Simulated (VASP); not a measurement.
# Al11H3CO16 in VASP: single point with PBE+D3(BJ)

Aim: the single point of Al11H3CO16 with PBE+D3(BJ).

All numbers are computed with VASP 6.6.1; they aren't measurements. Logs are shortened: lines on timing, memory, paths and dates and some standing lists are left out, and cuts for length are marked.

## Step 1: The slab as given

The cell holds a slab with vacuum, 93 atoms: a = 9.518 Å, b = 9.518 Å, c = 23.672 Å, α = 90.00°, β = 90.00°, γ = 120.00°.

The cell was built by a generator and needn't be a form met in nature.

## Step 2: Single point, PBE+D3(BJ)

File INCAR:

```
SYSTEM = Al11H3CO16
PREC     = Accurate       ! precision mode
ENCUT    = 400            ! plane-wave cutoff, eV
EDIFF    = 1E-6           ! SCF threshold, eV
ISMEAR   = 0              ! smearing method
SIGMA    = 0.05           ! smearing width, eV
LREAL    = Auto         
LASPH    = .TRUE.         ! aspherical terms in the spheres
NELM     = 80             ! most SCF steps
ALGO     = Normal         ! electronic algorithm
ISIF     = 2              ! what is computed and relaxed
LWAVE    = .FALSE.        ! write WAVECAR
LCHARG   = .FALSE.        ! write CHGCAR
GGA      = PE             ! functional
IVDW     = 12             ! dispersion correction
NBANDS   = 256            ! bands
ISYM     = 0            
LUSENCCL = .FALSE.
```

File KPOINTS:

```
regular mesh
0
G
  1 1 1
  0 0 0
```

File POSCAR:

```
Al11H3CO16
1.0
    9.5180000000      0.0000000000      0.0000000000
   -4.7590000000      8.2428297932      0.0000000000
    0.0000000000      0.0000000000     23.6715122133
Al O C H
33 48 3 9
Direct
    0.0000000000      0.0000000000      0.1970793680
    0.3333333333      0.1666666667      0.3800137447
    0.3333333333      0.1666666667      0.2678822892
    0.1666666667      0.3333333333      0.4508166659
    0.0000000000      0.0000000000      0.3593494775
    0.3333333333      0.1666666667      0.1056121796
    0.1666666667      0.3333333333      0.1764151008
    0.1666666667      0.3333333333      0.2885465564
    0.0000000000      0.5000000000      0.1970793680
    0.3333333333      0.6666666667      0.3800137447
    0.3333333333      0.6666666667      0.2678822892
    0.1666666667      0.8333333333      0.4508166659
    0.0000000000      0.5000000000      0.3593494775
    0.3333333333      0.6666666667      0.1056121796
    0.1666666667      0.8333333333      0.1764151008
    0.1666666667      0.8333333333      0.2885465564
    0.5000000000      0.0000000000      0.1970793680
    0.8333333333      0.1666666667      0.3800137447
    0.8333333333      0.1666666667      0.2678822892
    0.6666666667      0.3333333333      0.4508166659
    0.5000000000      0.0000000000      0.3593494775
    0.8333333333      0.1666666667      0.1056121796
    0.6666666667      0.3333333333      0.1764151008
    0.6666666667      0.3333333333      0.2885465564
    0.5000000000      0.5000000000      0.1970793680
    0.8333333333      0.6666666667      0.3800137447
    0.8333333333      0.6666666667      0.2678822892
    0.6666666667      0.8333333333      0.4508166659
    0.5000000000      0.5000000000      0.3593494775
    0.8333333333      0.6666666667      0.1056121796
    0.6666666667      0.8333333333      0.1764151008
    0.6666666667      0.8333333333      0.2885465564
    0.6531200000      0.6531200000      0.4952199927
    0.1531200000      0.0000000000      0.1410136402
    0.0000000000      0.1531200000      0.1410136402
    0.3468800000      0.3468800000      0.1410136402
    0.4864533333      0.1666666667      0.3239480170
    0.3333333333      0.3197866667      0.3239480170
    0.1802133333      0.0135466667      0.3239480170
    0.3468800000      0.0000000000      0.4154152053
    0.0000000000      0.3468800000      0.4154152053
    0.1531200000      0.1531200000      0.4154152053
    0.0135466667      0.3333333333      0.2324808286
    0.1666666667      0.1802133333      0.2324808286
    0.3197866667      0.4864533333      0.2324808286
    0.1531200000      0.5000000000      0.1410136402
    0.0000000000      0.6531200000      0.1410136402
    0.3468800000      0.8468800000      0.1410136402
    0.4864533333      0.6666666667      0.3239480170
    0.3333333333      0.8197866667      0.3239480170
    0.1802133333      0.5135466667      0.3239480170
    0.3468800000      0.5000000000      0.4154152053
    0.0000000000      0.8468800000      0.4154152053
    0.1531200000      0.6531200000      0.4154152053
    0.0135466667      0.8333333333      0.2324808286
    0.1666666667      0.6802133333      0.2324808286
    0.3197866667      0.9864533333      0.2324808286
    0.6531200000      0.0000000000      0.1410136402
    0.5000000000      0.1531200000      0.1410136402
    0.8468800000      0.3468800000      0.1410136402
    0.9864533333      0.1666666667      0.3239480170
    0.8333333333      0.3197866667      0.3239480170
    0.6802133333      0.0135466667      0.3239480170
    0.8468800000      0.0000000000      0.4154152053
    0.5000000000      0.3468800000      0.4154152053
    0.6531200000      0.1531200000      0.4154152053
    0.5135466667      0.3333333333      0.2324808286
    0.6666666667      0.1802133333      0.2324808286
    0.8197866667      0.4864533333      0.2324808286
    0.6531200000      0.5000000000      0.1410136402
    0.5000000000      0.6531200000      0.1410136402
    0.8468800000      0.8468800000      0.1410136402
    0.9864533333      0.6666666667      0.3239480170
    0.8333333333      0.8197866667      0.3239480170
    0.6802133333      0.5135466667      0.3239480170
    0.8468800000      0.5000000000      0.4154152053
    0.5000000000      0.8468800000      0.4154152053
    0.6531200000      0.6531200000      0.4154152053
    0.5135466667      0.8333333333      0.2324808286
    0.6666666667      0.6802133333      0.2324808286
    0.8197866667      0.9864533333      0.2324808286
    0.6666666667      0.8333333333      0.5340390635
    0.8704478446      0.7699926951      0.5316672945
    0.4358161422      0.5361722284      0.5316658507
    0.7384177332      0.9565552149      0.5492775540
    0.5434450081      0.7818622615      0.5492776436
    0.7181377431      0.7615823338      0.5492776419
    0.9670669092      0.8125532045      0.4998658933
    0.8911831063      0.8773867976      0.5555593431
    0.8921189131      0.6945921070      0.5614426518
    0.4089513165      0.6144727013      0.5580687686
    0.4197894428      0.4363257572      0.5590595672
    0.3396282030      0.4828178435      0.4996868393
```

Potentials or basis: VASP PAW PBE potentials, release 64 (Al, O, C, H).

The run is started by

```
$ cat potpaw_PBE.64/Al/POTCAR potpaw_PBE.64/O/POTCAR potpaw_PBE.64/C/POTCAR potpaw_PBE.64/H/POTCAR > POTCAR
$ mpirun -np 1 vasp_gam > vasp.out
```

OUTCAR:

```text
SYSTEM = Al11H3CO16
   PREC = Accurate
   ENCUT = 400
   EDIFF = 1E-6
   ISMEAR = 0
   LREAL = Auto
   LASPH = .TRUE.
   NELM = 80
   ISIF = 2
   GGA = PE
   IVDW = 12
   ISYM = 0
 IVDW          = 12

 ion  position               nearest neighbor table
   1  0.000  0.000  0.197-  81 1.85  44 1.85  55 1.85  72 1.97  35 1.97  34 1.97   7 2.79  31 2.79
                            15 2.79  27 3.22   3 3.22  19 3.22
   2  0.333  0.167  0.380-  42 1.85  65 1.85  40 1.85  38 1.97  39 1.97  37 1.97   3 2.65  29 2.79
                             5 2.79  21 2.79   4 3.22  12 3.22  20 3.22
   3  0.333  0.167  0.268-  44 1.85  67 1.85  57 1.85  38 1.97  39 1.97  37 1.97   2 2.65   8 2.79
                            16 2.79  24 2.79  25 3.22   1 3.22  17 3.22
   4  0.167  0.333  0.451-  42 1.85  52 1.85  41 1.85  93 1.93   2 3.22  10 3.22  18 3.22
   5  0.000  0.000  0.359-  39 1.85  74 1.85  61 1.85  42 1.97  53 1.97  64 1.97  26 2.79   2 2.79
                            18 2.79   8 3.22  32 3.22  16 3.22
   6  0.333  0.167  0.106-  36 1.85  34 1.85  59 1.85   7 3.22  15 3.22  23 3.22
   7  0.167  0.333  0.176-  36 1.85  35 1.85  46 1.85  44 1.97  45 1.97  43 1.97   8 2.65   1 2.79
                            25 2.79   9 2.79   6 3.22  14 3.22  22 3.22
   8  0.167  0.333  0.289-  38 1.85  61 1.85  51 1.85  44 1.97  45 1.97  43 1.97   7 2.65   3 2.79
                            11 2.79  19 2.79   5 3.22  29 3.22  13 3.22
   9  0.000  0.500  0.197-  69 1.85  56 1.85  43 1.85  60 1.97  47 1.97  46 1.97  15 2.79  23 2.79
                             7 2.79  19 3.22  11 3.22  27 3.22
  10  0.333  0.667  0.380-  54 1.85  77 1.85  52 1.85  50 1.97  51 1.97  49 1.97  11 2.65  21 2.79
                            13 2.79  29 2.79  12 3.22   4 3.22  28 3.22
  11  0.333  0.667  0.268-  56 1.85  79 1.85  45 1.85  50 1.97  51 1.97  49 1.97  10 2.65  16 2.79
                             8 2.79  32 2.79  17 3.22   9 3.22  25 3.22
  12  0.167  0.833  0.451-  54 1.85  40 1.85  53 1.85  10 3.22   2 3.22  26 3.22
  13  0.000  0.500  0.359-  51 1.85  62 1.85  73 1.85  41 1.97  54 1.97  76 1.97  18 2.79  10 2.79
                            26 2.79  16 3.22  24 3.22   8 3.22
  14  0.333  0.667  0.106-  48 1.85  46 1.85  71 1.85  15 3.22   7 3.22  31 3.22
  15  0.167  0.833  0.176-  48 1.85  47 1.85  34 1.85  56 1.97  57 1.97  55 1.97  16 2.65   9 2.79
                            17 2.79   1 2.79  14 3.22   6 3.22  30 3.22
  16  0.167  0.833  0.289-  50 1.85  73 1.85  39 1.85  56 1.97  57 1.97  55 1.97  15 2.65  11 2.79
                             3 2.79  27 2.79  13 3.22  21 3.22   5 3.22
  17  0.500  0.000  0.197-  57 1.85  68 1.85  79 1.85  48 1.97  59 1.97  58 1.97  23 2.79  15 2.79
                            31 2.79  11 3.22  19 3.22   3 3.22
  18  0.833  0.167  0.380-  66 1.85  41 1.85  64 1.85  62 1.97  63 1.97  61 1.97  19 2.65  13 2.79
                            21 2.79   5 2.79  20 3.22  28 3.22   4 3.22
  19  0.833  0.167  0.268-  68 1.85  43 1.85  81 1.85  62 1.97  63 1.97  61 1.97  18 2.65  24 2.79
                            32 2.79   8 2.79   9 3.22  17 3.22   1 3.22
  20  0.667  0.333  0.451-  66 1.85  76 1.85  65 1.85  18 3.22  26 3.22   2 3.22  33 3.28
  21  0.500  0.000  0.359-  63 1.85  50 1.85  37 1.85  66 1.97  77 1.97  40 1.97  10 2.79  18 2.79
                             2 2.79  24 3.22  16 3.22  32 3.22
  22  0.833  0.167  0.106-  60 1.85  58 1.85  35 1.85  23 3.22  31 3.22   7 3.22
  23  0.667  0.333  0.176-  60 1.85  59 1.85  70 1.85  68 1.97  69 1.97  67 1.97  24 2.65  17 2.79
[... 360 lines left out ...]
   LORBIT       =      0    0 simple, 1 ext, 2 COOP (PROOUT), +10 PAW based schemes
   GGA     = PE    functional components
   LHFCALC =     F    Hartree Fock is set to
   AEXX    =    0.0000 exact exchange contribution
   IVDW    =    12    specifies the selected vdW correction
   LEPSILON=     F    determine dielectric tensor
   LRPA    =     F    only Hartree local field effects (RPA)
 non-spin polarized calculation
 Gauss-broadening in eV      SIGMA  =   0.05
  energy-cutoff  :      400.00
  volume of cell :     1857.15
 maximum number of plane-waves:     16839
 NGX is ok and might be reduce to    64
   NGX = 31   NGY = 31   NGZ = 77

 number of electron     407.9999984 magnetization

 Free energy of the ion-electron system (eV)
  ---------------------------------------------------
  ext. energy  EPLUGINS =         0.00000000
  ---------------------------------------------------
  free energy    TOTEN  =      -623.95537029 eV

  energy without entropy =     -623.94288900  energy(sigma->0) =     -623.94912964

 E-fermi :   0.7576     XC(G=0):  -5.5827

 val. band max:        0.6918575252   @ k =   0.0000   0.0000   0.0000
 cond. band min:       0.8199807719   @ k =   0.0000   0.0000   0.0000
 fundamental gap:      0.1281232467
 Fermi energy:         0.7575808846

 k-point     1 :       0.0000    0.0000    0.0000
  band No.  band energies     occupation
      1     -19.2939      2.00000
      2     -18.9464      2.00000
      3     -18.2052      2.00000
      4     -18.2021      2.00000
      5     -18.1510      2.00000
      6     -18.0991      2.00000
[... 208 lines left out ...]
    215       4.1445      0.00000
    216       4.4906      0.00000
 [bands above 216 left out]

------------------------ aborting loop because EDIFF is reached ----------------------------------------

 Edisp (eV)  -15.31182

 E8    (eV) :    -5.8788

  FORCE on cell =-STRESS in cart. coord.  units (eV):
  Direction    XX          YY          ZZ          XY          YZ          ZX
  --------------------------------------------------------------------------------------
  -------------------------------------------------------------------------------------
  Total      -7.59487    -5.01107   -73.32251    -6.70398    -6.38958     3.48483
  in kB      -6.55213    -4.32308   -63.25573    -5.78356    -5.51232     3.00638
  external pressure =      -24.71 kB  Pullay stress =        0.00 kB

 VOLUME and BASIS-vectors are now :
 -----------------------------------------------------------------------------
  energy-cutoff  :      400.00
  volume of cell :     1857.15
      direct lattice vectors                 reciprocal lattice vectors
     9.518000000  0.000000000  0.000000000     0.105064089  0.060658780 -0.000000000
    -4.759000000  8.242829793  0.000000000     0.000000000  0.121317560  0.000000000
     0.000000000  0.000000000 23.671512213     0.000000000 -0.000000000  0.042244872

 POSITION                                       TOTAL-FORCE (eV/Angst)
 -----------------------------------------------------------------------------------
      0.00000      0.00000      4.66517        -0.003845      0.015454     -2.028179
      2.37950      1.37380      8.99550        -0.250610     -0.338584      0.619774
      2.37950      1.37380      6.34118        -0.068203     -0.050730     -0.095930
      0.00000      2.74761     10.67151        -0.306147     -0.446683     -6.532152
      0.00000      0.00000      8.50635        -0.268909      0.096330      2.258488
      2.37950      1.37380      2.50000        -0.000132     -0.001144      6.541720
[... 85 lines left out ...]
      1.91908      3.59656     13.23379         0.121792     -0.316393      0.251767
      0.93485      3.97979     11.82834         0.196079      0.301633     -0.204493
 -----------------------------------------------------------------------------------
    total drift:                               -0.000238     -0.000512     -0.010340

  FREE ENERGIE OF THE ION-ELECTRON SYSTEM (eV)
  ---------------------------------------------------
  free  energy   TOTEN  =      -639.2671858775 eV

  energy  without entropy=     -639.2547045903  energy(sigma->0) =     -639.26094523
```

It took 4.8 min on 1 × NVIDIA H100 80GB with 1 thread of AMD EPYC 7R13 (Zen 3), shared host; peak memory 1.9 GiB.

Results:

```
Free energy                : -639.2672 eV
Largest force              : 14.852 eV/Å
Band gap on the k mesh     : 0.13 eV, direct
Dispersion energy per atom : -0.165 eV
```

Forces in eV/Å, atoms in the order of the input:
```
Al   -0.004   0.015  -2.028
Al   -0.251  -0.339   0.620
Al   -0.068  -0.051  -0.096
Al   -0.306  -0.447  -6.532
Al   -0.269   0.096   2.258
Al    0.000  -0.001   6.542
Al   -0.007  -0.005  -0.766
Al   -0.094  -0.030   0.114
Al    0.032   0.003  -2.031
Al   -0.042   0.262   0.783
Al   -0.084   0.022  -0.031
Al    0.259  -0.064  -6.334
Al    0.344   0.056   1.889
Al   -0.002   0.003   6.539
Al    0.011  -0.002  -0.770
Al    0.097   0.027   0.107
Al    0.002  -0.013  -2.024
Al    0.297  -0.405   0.848
Al    0.057  -0.073  -0.012
Al    0.545  -0.774  -6.180
Al    0.205  -0.429   2.174
Al    0.002   0.002   6.543
Al    0.005  -0.014  -0.799
Al    0.081  -0.124  -0.071
Al   -0.024   0.000  -2.062
Al    1.511   0.463  -0.483
Al    0.078   0.095  -0.210
Al   -4.762   9.680 -10.207
Al   -0.948  -0.806   0.944
Al    0.001   0.002   6.541
Al   -0.009   0.016  -0.778
Al   -0.102   0.150   0.000
Al    3.361  -9.102   0.999
O     1.894   0.599  -1.448
O    -1.470   1.341  -1.451
O    -0.424  -1.941  -1.446
O     0.088  -0.001  -0.017
O     0.227   0.168  -0.080
O    -0.120   0.021  -0.171
O    -1.952  -0.492   1.450
O     1.419  -1.249   1.453
O     0.538   2.031   1.525
O    -0.123   0.152   0.090
O    -0.046  -0.145   0.105
O     0.191   0.023   0.119
O     1.896   0.603  -1.453
O    -1.471   1.338  -1.448
O    -0.425  -1.946  -1.451
O     0.470  -0.184   0.021
O    -0.061   0.121  -0.284
O    -0.168  -0.014  -0.181
O    -1.395  -0.281   0.509
O     1.132  -1.472   0.771
O     0.328   1.897   1.455
O    -0.120   0.116   0.140
O    -0.098  -0.163   0.082
O     0.170   0.047   0.111
O     1.893   0.601  -1.450
O    -1.468   1.345  -1.445
O    -0.429  -1.941  -1.443
O     0.139   0.012  -0.284
O    -0.046   0.264  -0.049
O    -0.174   0.054  -0.269
O    -1.585  -0.691   0.915
O     1.548  -0.653   1.553
O     0.272   2.154   1.419
O    -0.077   0.153   0.170
O    -0.085  -0.124   0.123
O     0.113   0.024   0.185
O     1.894   0.601  -1.439
O    -1.462   1.340  -1.444
O    -0.428  -1.947  -1.447
O    -0.026  -0.243  -0.084
O    -0.052  -0.222   0.057
O    -0.353   0.156   0.339
O    -2.414  -0.383   1.633
O     1.376  -1.584   0.994
O     0.497   1.545   3.383
O    -0.083   0.117   0.108
O    -0.039  -0.181   0.161
O     0.184  -0.011   0.103
C    -4.505   1.362   0.714
C     4.586  -0.880   0.344
C     0.165  -1.763   1.004
H     0.487   0.512  -0.292
H    -0.644   1.190  -0.059
H    -1.406   0.968   2.913
H     0.159   0.012  -0.457
H     1.033   0.101  -0.200
H     0.338  -0.220   0.303
H    -0.117  -0.436   0.008
H     0.122  -0.316   0.252
H     0.196   0.302  -0.204
```

Caveat: the cutoff is under 1.25 times the usual one of these potentials, so pressure, stress and relaxed cells hold a basis-set (Pulay) error.
